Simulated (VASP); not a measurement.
# CsTlO in VASP: a series of runs

CsTlO is run at these levels: PBE; tasks: single point.

Everything below comes from runs of VASP 6.6.1. Logs are shortened: lines on timing, memory, paths and dates and some standing lists are left out, and cuts for length are marked.

## (1) The cell of the first run

The cell holds an amorphous packing of atoms, 24 atoms: a = 9.128 Å, b = 8.902 Å, c = 9.276 Å, α = 90.24°, β = 87.87°, γ = 92.85°.

## (2) Single point, PBE

File INCAR:

```
SYSTEM = CsTlO
PREC     = Accurate       ! precision mode
ENCUT    = 520            ! plane-wave cutoff, eV
EDIFF    = 1E-6           ! SCF threshold, eV
ISMEAR   = -1             ! smearing method
SIGMA    = 0.2232         ! smearing width, eV
LREAL    = Auto         
LASPH    = .TRUE.         ! aspherical terms in the spheres
NELM     = 80             ! most SCF steps
ALGO     = Normal         ! electronic algorithm
ISIF     = 2              ! what is computed and relaxed
LWAVE    = .FALSE.        ! write WAVECAR
LCHARG   = .FALSE.        ! write CHGCAR
GGA      = PE             ! functional
NBANDS   = 130            ! bands
ISYM     = 0
```

File KPOINTS:

```
Automatic mesh
0
Gamma
  1 1 1
  0.25 0.25 0.25
```

File POSCAR:

```
CsTlO
1.0
    9.1238910000     -0.2240280000      0.1711950000
   -0.2240280000      8.8994780000     -0.0165900000
    0.1711950000     -0.0165900000      9.2747940000
Cs Tl O
8 8 8
Direct
    0.4450307170      0.4254084551      0.9620762998
    0.8754067624      0.3067485423      0.5481782881
    0.4046810313      0.4025937334      0.5304515293
    0.2183429788      0.6544162089      0.7234908440
    0.1696525251      0.9671966490      0.4793480188
    0.2231403861      0.1053320575      0.0359634878
    0.5560770164     -0.0101918727      0.6266926588
    0.6195007720      0.0404823144      0.2232638447
    0.7294990829      0.7257914284      0.3745406404
    0.5827754876      0.8043624658      1.0017505643
    0.7191625213      0.5345035126      0.7150518260
    0.9698915703      0.8506865932     -0.1710818264
    0.3666083438      0.6876144761      0.2573458784
    0.1212720222      0.4258414703      0.2672373690
    0.8175516725      0.4616256541      0.0628623785
    1.0146812628      0.2137344089      0.8547110044
    0.1025305111      0.4332953159      0.0552999515
    0.7804715991      1.2281402504      0.9192675343
    0.7963911103      0.0557180811      0.4420089747
    0.8174031261      0.6856838201      0.9579797855
    0.3739653168      0.7643215603      0.5185177269
    0.9375638908      0.6330862138      0.6346756219
    0.2635590573      0.3279807511      0.7172917488
    0.2567323420      0.8371284780      0.1539023582
```

Potentials or basis: VASP PAW PBE potentials, release 64 (Cs_sv, Tl_d, O).

On the command line:

```sh
$ cat potpaw_PBE.64/Cs_sv/POTCAR potpaw_PBE.64/Tl_d/POTCAR potpaw_PBE.64/O/POTCAR > POTCAR
$ mpirun -np 1 vasp_std > vasp.out
```

OUTCAR:

```text
SYSTEM = CsTlO
   PREC = Accurate
   ENCUT = 520
   EDIFF = 1E-6
   ISMEAR = -1
   LREAL = Auto
   LASPH = .TRUE.
   NELM = 80
   ISIF = 2
   GGA = PE
   ISYM = 0

 ion  position               nearest neighbor table
   1  0.445  0.425  0.962-  11 3.44  15 3.56  10 3.56
   2  0.875  0.307  0.548-  19 2.52  11 2.94  16 3.28  14 3.51
   3  0.405  0.403  0.530-  23 2.21  11 3.54  13 3.63  14 3.64
   4  0.218  0.654  0.723-  21 2.50  12 3.06
   5  0.170  0.967  0.479-
   6  0.223  0.105  0.036-  16 2.80
   7  0.556  0.990  0.627-
   8  0.620  0.040  0.223-  10 2.95   9 3.35
   9  0.729  0.726  0.375-  19 3.04   8 3.35  13 3.52  11 3.59  15 3.81  10 3.83
  10  0.583  0.804  0.002-  20 2.45   8 2.95  13 3.17   1 3.56  11 3.79  12 3.83   9 3.83  15 3.87

  11  0.719  0.535  0.715-  22 2.24  20 2.77   2 2.94   1 3.44  15 3.45   3 3.54   9 3.59  12 3.71
                            10 3.79
  12  0.970  0.851  0.829-  20 2.28  22 2.65   4 3.06  16 3.25  11 3.71  10 3.83
  13  0.367  0.688  0.257-  24 1.98  21 2.52  14 3.15  10 3.17   9 3.52   3 3.63
  14  0.121  0.426  0.267-  17 1.98  13 3.15  15 3.44   2 3.51   3 3.64
  15  0.818  0.462  0.063-  20 2.22  18 2.48  17 2.62  14 3.44  11 3.45  16 3.46   1 3.56   9 3.81
                            10 3.87
  16  0.015  0.214  0.855-  18 2.21  23 2.72   6 2.80  17 2.80  12 3.25   2 3.28  15 3.46
  17  0.103  0.433  0.055-  14 1.98  15 2.62  16 2.80
  18  0.780  0.228  0.919-  16 2.21  15 2.48
  19  0.796  0.056  0.442-   2 2.52   9 3.04
  20  0.817  0.686  0.958-  15 2.22  12 2.28  10 2.45  11 2.77
  21  0.374  0.764  0.519-   4 2.50  13 2.52
  22  0.938  0.633  0.635-  11 2.24  12 2.65
  23  0.264  0.328  0.717-   3 2.21  16 2.72
  24  0.257  0.837  0.154-  13 1.98

IMPORTANT INFORMATION: All symmetrisations will be switched off!
NOSYMM: (Re-)initialisation of all symmetry stuff for point group C_1.

----------------------------------------------------------------------------------------

                                     Primitive cell

  volume of cell :     752.3659

  direct lattice vectors                    reciprocal lattice vectors
     9.123891000 -0.224028000  0.171195000     0.109707983  0.002757931 -0.002020067
    -0.224028000  8.899478000 -0.016590000     0.002757931  0.112435847  0.000150210
     0.171195000 -0.016590000  9.274794000    -0.002020067  0.000150210  0.107856662

  length of vectors
     9.128246450  8.902312758  9.276388667     0.109761234  0.112469767  0.107875682

  position of ions in fractional coordinates (direct lattice)
     0.445030717  0.425408455  0.962076300
     0.875406762  0.306748542  0.548178288
     0.404681031  0.402593733  0.530451529
     0.218342979  0.654416209  0.723490844
     0.169652525  0.967196649  0.479348019
     0.223140386  0.105332058  0.035963488
[... 16 lines left out ...]
     0.263559057  0.327980751  0.717291749
     0.256732342  0.837128478  0.153902358

  ion indices of the primitive-cell ions
   primitive index   ion index
                 1           1
                 2           2
                 3           3
                 4           4
                 5           5
                 6           6
[... 16 lines left out ...]
                23          23
                24          24

----------------------------------------------------------------------------------------

 KPOINTS: Automatic mesh

Automatic generation of k-mesh.
 Grid dimensions read from file:
 generate k-points for:    1    1    1

 Generating k-lattice:

  Cartesian coordinates                     Fractional coordinates (reciprocal lattice)
     0.109707983  0.002757931 -0.002020067     1.000000000 -0.000000000  0.000000000
     0.002757931  0.112435847  0.000150210    -0.000000000  1.000000000  0.000000000
    -0.002020067  0.000150210  0.107856662     0.000000000  0.000000000  1.000000000

  Length of vectors
     0.109761234  0.112469767  0.107875682

  Shift w.r.t. Gamma in fractional coordinates (k-lattice)
     0.250000000  0.250000000  0.250000000

 Subroutine IBZKPT returns following result:
 ===========================================

 Found      1 irreducible k-points:

 Following reciprocal coordinates:
            Coordinates               Weight
  0.250000  0.250000  0.250000      2.000000
   k-points           NKPTS =      1   k-points in BZ     NKDIM =      1   number of bands    NBANDS=    130
   number of dos      NEDOS =    301   number of ions     NIONS =     24
   total plane-waves  NPLWV = 343000
   dimension x,y,z NGX =    70 NGY =   70 NGZ =   70
   dimension x,y,z NGXF=   140 NGYF=  140 NGZF=  140
   ions per type =               8   8   8
   NGX,Y,Z   is equivalent  to a cutoff of  12.75, 13.07, 12.54 a.u.
   NGXF,Y,Z  is equivalent  to a cutoff of  25.50, 26.14, 25.09 a.u.
 SYSTEM =  CsTlO
   PREC   = accura    normal or accurate (medium, high low for compatibility)
   ISTART =      0    job   : 0-new  1-cont  2-samecut
   ICHARG =      2    charge: 1-file 2-atom 10-const
   ISPIN  =      1    spin polarized calculation?
   LNONCOLLINEAR =      F non collinear calculations
   LSORBIT =      F    spin-orbit coupling
   LASPH  =      T    aspherical Exc in radial PAW
   ENCUT  =  520.0 eV  38.22 Ry    6.18 a.u.  16.97 16.55 17.25*2*pi/ulx,y,z
   NELM   =     80;   NELMIN=  2; NELMDL= -5     # of ELM steps
   EDIFF  = 0.1E-05   stopping-criterion for ELM
   LREAL  =      T    real-space projection
   EDIFFG = 0.1E-04   stopping-criterion for IOM
   NSW    =      0    number of steps for IOM
   IBRION =     -1    ionic relax: 0-MD 1-quasi-New 2-CG
   NFREE  =      0    steps in history (QN), initial steepest desc. (CG)
   ISIF   =      2    stress and relaxation
   ISYM   =      0    0-nonsym 1-usesym 2-fastsym
   POTIM  = 0.5000    time-step for ionic-motion
   TEBEG  =    0.0;   TEEND  =   0.0 temperature during run
   PSTRESS=    0.0 pullay stress
   NELECT =     224.0000    total number of electrons
   NUPDOWN=      -1.0000    fix difference up-down
   EMIN   =  10.00;   EMAX   =-10.00  energy-range for DOS
   EFERMI =   0.00;   METHOD = LEGACY
   ISMEAR =    -1;   SIGMA  =   0.22  broadening in eV -4-tet -1-fermi 0-gaus
   EFERMI_NEDOS =   21; number of points for ismear=-14 and -15
   IALGO  =     38    algorithm
   IMIX   =      4    mixing-type and parameters
     AMIX     =   0.40;   BMIX     =  1.00
     AMIX_MAG =   1.60;   BMIX_MAG =  1.00
  volume/ion in A,a.u.               =      31.35       211.55
  Fermi-wavevector in a.u.,A,eV,Ry     =   1.093153  2.065760 16.258751  1.194984
  Thomas-Fermi vector in A             =   2.229433
   LORBIT       =      0    0 simple, 1 ext, 2 COOP (PROOUT), +10 PAW based schemes
   GGA     = PE    functional components
   LHFCALC =     F    Hartree Fock is set to
   AEXX    =    0.0000 exact exchange contribution
   IVDW    =     0    specifies the selected vdW correction
   LEPSILON=     F    determine dielectric tensor
   LRPA    =     F    only Hartree local field effects (RPA)
 non-spin polarized calculation
  energy-cutoff  :      520.00
  volume of cell :      752.37
 maximum number of plane-waves:     20251
 NGX is ok and might be reduce to    70
   NGX = 33   NGY = 33   NGZ = 35

 number of electron     224.0000009 magnetization

 Free energy of the ion-electron system (eV)
  ---------------------------------------------------
  ext. energy  EPLUGINS =         0.00000000
  ---------------------------------------------------
  free energy    TOTEN  =       -74.07111542 eV

  energy without entropy =      -73.12819331  energy(sigma->0) =      -73.59965436

 E-fermi :   2.9254     XC(G=0):  -8.3086

 val. band max:        2.6752062694   @ k =   0.2500   0.2500   0.2500
 cond. band min:       3.1624065904   @ k =   0.2500   0.2500   0.2500
 fundamental gap:      0.4872003210
 Fermi energy:         2.9254371390

 k-point     1 :       0.2500    0.2500    0.2500
  band No.  band energies     occupation
      1     -19.8739      2.00000
      2     -19.7147      2.00000
      3     -19.5972      2.00000
      4     -19.2831      2.00000
      5     -19.1505      2.00000
      6     -18.9637      2.00000
[... 116 lines left out ...]
    123       5.3088      0.00005
    124       5.5072      0.00002
 [bands above 124 left out]

------------------------ aborting loop because EDIFF is reached ----------------------------------------

  FORCE on cell =-STRESS in cart. coord.  units (eV):
  Direction    XX          YY          ZZ          XY          YZ          ZX
  --------------------------------------------------------------------------------------
  -------------------------------------------------------------------------------------
  Total       16.4313813     18.8147337     26.3013926     -7.9960660     -3.3467318     -0.0748197
  in kB       34.9909334     40.0663269     56.0093069    -17.0277719     -7.1269279     -0.1593299
  external PRESSURE =      43.6888557 kB  Pullay stress =       0.0000000 kB

 VOLUME and BASIS-vectors are now :
 -----------------------------------------------------------------------------
  energy-cutoff  :      520.00
  volume of cell :      752.37
      direct lattice vectors                 reciprocal lattice vectors
     9.123891000 -0.224028000  0.171195000     0.109707983  0.002757931 -0.002020067
    -0.224028000  8.899478000 -0.016590000     0.002757931  0.112435847  0.000150210
     0.171195000 -0.016590000  9.274794000    -0.002020067  0.000150210  0.107856662

 POSITION                                       TOTAL-FORCE (eV/Angst)
 -----------------------------------------------------------------------------------
      4.12981      3.67025      8.99219        -0.417121     -0.271093     -0.053374
      8.01224      2.52469      5.22902         0.751036     -0.773028     -0.981959
      3.69288      3.48341      4.98243         1.577361      0.156929     -2.197322
      1.96939      5.76304      6.73675        -0.008786     -0.961352      1.071502
      1.41327      8.56159      4.45885        -0.759547      0.296881     -0.438688
      2.01847      0.88681      0.37001         1.776038     -1.567855      1.683523
[... 16 lines left out ...]
      2.45400      2.84791      6.69241        -1.345559     -1.068962      1.914580
      2.18121      7.38994      1.45748        -1.260377      2.348723     -0.881169
 -----------------------------------------------------------------------------------
    total drift:                                0.002651      0.001545     -0.006060

  FREE ENERGIE OF THE ION-ELECTRON SYSTEM (eV)
  ---------------------------------------------------
  free  energy   TOTEN  =       -74.0711154190 eV

  energy  without entropy=      -73.1281933066  energy(sigma->0) =      -73.59965436
```

Run time: 9.1 min. Hardware: 1 thread of AMD EPYC 7R13, shared host; peak memory 0.67 GiB.

Results:

```
Free energy            : -74.0711 eV
Pressure               : 4.4 GPa
Largest force          : 2.906 eV/Å
Band gap on the k mesh : 0.49 eV
```

Forces in eV/Å, atoms in the order of the input:
```
Cs  -0.417 -0.271 -0.053
Cs   0.751 -0.773 -0.982
Cs   1.577  0.157 -2.197
Cs  -0.009 -0.961  1.072
Cs  -0.760  0.297 -0.439
Cs   1.776 -1.568  1.684
Cs   0.212  0.226  0.583
Cs   0.486  2.116  0.768
Tl   0.494 -0.153  0.444
Tl   0.295 -1.149 -1.441
Tl   0.225  1.944  0.910
Tl  -1.150 -0.581  0.044
Tl   1.454 -1.674  1.794
Tl   0.189  0.048  2.293
Tl   0.419 -0.904  1.169
Tl  -0.996  1.377 -1.483
O   -0.408 -0.429 -2.767
O   -0.684  0.598  0.039
O   -0.434 -1.089 -0.484
O   -0.707  0.874 -0.574
O    0.919  0.063 -1.486
O   -0.629  0.572  0.074
O   -1.346 -1.069  1.915
O   -1.260  2.349 -0.881
```

Stress tensor (GPa, compression positive):
```
 3.50 -1.70 -0.02
-1.70  4.01 -0.71
-0.02 -0.71  5.60
```

Caveat: the k points lie up to 0.71 Å⁻¹ apart; spin-orbit coupling is left out, which moves the levels of the heavy elements.

## (3) Single point, PBE

File INCAR:

```
ALGO = Normal
EDIFF = 1E-6
ENCUT = 520
GGA = PE
ISIF = 2
ISMEAR = -1
ISYM = 0
LASPH = T
LCHARG = F
LREAL = Auto
LWAVE = F
NBANDS = 130
NELM = 60
PREC = Accurate
SIGMA = 0.3102
```

KPOINTS is that of step 2.

File POSCAR:

```
CsTlO
1.0
    9.1238910000     -0.2240280000      0.1711950000
   -0.2240280000      8.8994780000     -0.0165900000
    0.1711950000     -0.0165900000      9.2747940000
Cs Tl O
8 8 8
Direct
    0.4556242990      0.3402716757      0.9412713107
   -0.0057661185      0.2962443480      0.4855834884
    0.4709749933      0.3601112043      0.4883757721
    0.1957275654      0.5579084976      0.7770913426
    1.0044800065      0.8618998233      0.4668395830
    0.2609011935      0.0761893425      0.2565524368
    0.7073856636      0.0639715971      0.7506103532
    0.6567304348      0.1166088248      0.1977495752
    0.5861688053      0.7593449969      0.5449589894
    0.4272863236      0.8287346821      0.9224213957
    0.8013416931      0.6274583725      0.7123571524
    0.8849273531      0.8772612974      0.9890965370
    0.4519953993      0.5946085081      0.2417547174
    0.1384078398      0.5024552197      0.1109669931
    0.7809367566      0.5202026945      0.1325338002
   -0.0452451352      0.2579030100      0.9461326421
    0.1758868720      0.2495011151      0.7834900991
    0.4662391204      0.0910645207      0.9379192631
    0.8849444251      0.0201946479      0.2940021060
    0.7364616415      0.7491639723      0.1109259224
    0.5106589447      1.0325830739      0.5020764122
    0.0937637006     -0.0055769628      1.0130951266
    0.2699473169      0.4302951865      0.3753338313
    0.2325176636      0.7139474484      0.2343666638
```

Potentials or basis: VASP PAW PBE potentials, release 64 (Cs_sv, Tl_d, O).

On the command line:

```sh
$ cat potpaw_PBE.64/Cs_sv/POTCAR potpaw_PBE.64/Tl_d/POTCAR potpaw_PBE.64/O/POTCAR > POTCAR
$ mpirun -np 1 vasp_std > vasp.out
```

Run time: 3.5 min. Hardware: 1 thread of Intel Xeon Platinum 8488C (Sapphire Rapids), shared host; peak memory 0.7 GiB.

It converged, with:

| Quantity | Value |
| --- | --- |
| Free energy | -73.4946 eV |
| Pressure | 2.8 GPa |
| Largest force | 3.447 eV/Å |
| Band gap on the k mesh | 0.27 eV |

Forces in eV/Å, atoms in the order of the input:
```
Cs  -0.420  1.584 -0.536
Cs   0.093  0.072  0.008
Cs   1.936 -1.714  2.280
Cs  -0.208  0.154 -1.555
Cs   0.442 -0.670 -0.063
Cs  -0.109 -0.429 -0.600
Cs  -0.767  0.587 -1.213
Cs  -0.305 -0.230  0.633
Tl  -1.337  1.638 -1.140
Tl  -0.132  1.152  0.411
Tl   0.280 -0.559  0.920
Tl   2.291  0.540 -0.221
Tl  -0.967  1.115  0.124
Tl   0.339  0.844  2.452
Tl   0.066 -0.757  0.466
Tl   1.744 -0.884 -0.641
O   -1.048  1.061  0.157
O    0.638 -3.185  0.417
O    0.594  0.558  0.130
O   -1.394  0.277  0.572
O    0.632 -1.170  0.130
O   -0.643  0.055 -0.295
O   -1.881  0.152 -1.654
O    0.154 -0.190 -0.782
```

Stress tensor (GPa, compression positive):
```
 2.89  0.06  0.08
 0.06  3.06 -1.41
 0.08 -1.41  2.53
```

Levels at points of the mesh, in eV from the valence-band top:
```
           k point  band 110  band 111  band 112  band 113  band 114  band 115
(0.25, 0.25, 0.25)     -0.40     -0.31      0.00      0.27      0.40      0.83
```

Caveat: the k points lie up to 0.71 Å⁻¹ apart; spin-orbit coupling is left out, which moves the levels of the heavy elements.

## (4) Single point, PBE

File INCAR:

```
PREC = Accurate
ENCUT = 520
EDIFF = 1E-6
ISMEAR = -1
SIGMA = 0.3102
LREAL = Auto
LASPH = True
NELM = 80
ALGO = Normal
ISIF = 2
LWAVE = False
LCHARG = False
GGA = PE
ISYM = 0
NBANDS = 130
```

KPOINTS is that of step 3.

File POSCAR:

```
CsTlO
1.0
    9.1238910000     -0.2240280000      0.1711950000
   -0.2240280000      8.8994780000     -0.0165900000
    0.1711950000     -0.0165900000      9.2747940000
Cs Tl O
8 8 8
Direct
    0.4469267139      0.3123116372      0.9504186973
    0.0016267747      0.3280199081      0.4957512107
    0.4405495556      0.3788908044      0.5491224837
    0.2173550273      0.5300908069      0.7573153768
    1.0568283031      0.8259153219      0.4503981667
    0.2990064241      0.0556574770      0.2037782136
    0.6594396519      0.0686305283      0.6452037435
    0.6866910532      0.0681555003      0.2619259926
    0.6504577202      0.7666129625      0.4492738059
    0.4169505312      0.7930141565      0.9266694504
    0.8601461359      0.6387971804      0.7277658056
    0.9631891996      0.8371134265      1.0150797459
    0.4293603322      0.6217685877      0.2353906511
    0.1499960959      0.5350820758      0.1544807820
    0.8229572176      0.5061636663      0.1445420884
   -0.0437209777      0.2646295502      0.9042545869
    0.1705488347      0.1913340964      0.8996303449
    0.4803171791      0.0132661852      1.0357218917
    0.8612250496      0.0233742492      0.4791495484
    0.7121210024      0.6805196514      0.0441604704
    0.3924807029      0.8107828012      0.5494897410
    0.0921373289     -0.2943411215      0.6621653732
    0.2936115206      0.4826319584      0.3765096066
    0.1775631434      0.7780055902      0.2230571580
```

On the command line:

```sh
$ cat potpaw_PBE.64/Cs_sv/POTCAR potpaw_PBE.64/Tl_d/POTCAR potpaw_PBE.64/O/POTCAR > POTCAR
$ mpirun -np 1 vasp_std > vasp.out
```

It took 3.2 min on 1 thread of Intel Xeon Platinum 8488C (Sapphire Rapids), shared host; peak memory 0.7 GiB.

The run converged. Its results:

```
Free energy            : -72.9998 eV
Pressure               : 5.0 GPa
Largest force          : 2.918 eV/Å
Band gap on the k mesh : 0.69 eV
```

Forces on the atoms (eV/Å):
```
Cs   0.546 -0.276  0.110
Cs   0.044 -0.329 -0.427
Cs   1.600 -0.777 -0.198
Cs   1.059 -0.849  1.234
Cs  -0.028  1.182 -0.713
Cs  -2.094  0.863  1.839
Cs  -0.815  0.228  1.731
Cs   0.113  0.604 -1.333
Tl  -0.832 -1.089  0.701
Tl   0.792  0.764  0.267
Tl  -1.123 -0.058  0.298
Tl  -0.072  0.175 -0.006
Tl   1.691  1.740 -0.074
Tl  -0.726 -0.392 -0.169
Tl  -0.795 -0.455  0.486
Tl  -0.198 -0.360  0.270
O    0.016  0.244 -0.087
O    1.661 -0.650 -1.843
O   -0.165  0.516 -0.324
O    0.569  0.431 -0.418
O    1.882  0.008 -0.486
O   -1.732  0.412  1.583
O   -1.930 -1.176 -0.169
O    0.537 -0.756 -2.272
```

Stress tensor (GPa, compression positive):
```
 4.90 -1.24 -0.72
-1.24  4.07 -0.73
-0.72 -0.73  6.04
```

Levels at points of the mesh, in eV from the valence-band top:
| k point | band 109 | band 110 | band 111 | band 112 | band 113 | band 114 | band 115 | band 116 |
| --- | --- | --- | --- | --- | --- | --- | --- | --- |
| (0.25, 0.25, 0.25) | -0.44 | -0.34 | -0.18 | 0.00 | 0.69 | 0.84 | 0.99 | 1.42 |

Caveat: the k points lie up to 0.71 Å⁻¹ apart; spin-orbit coupling is left out, which moves the levels of the heavy elements.
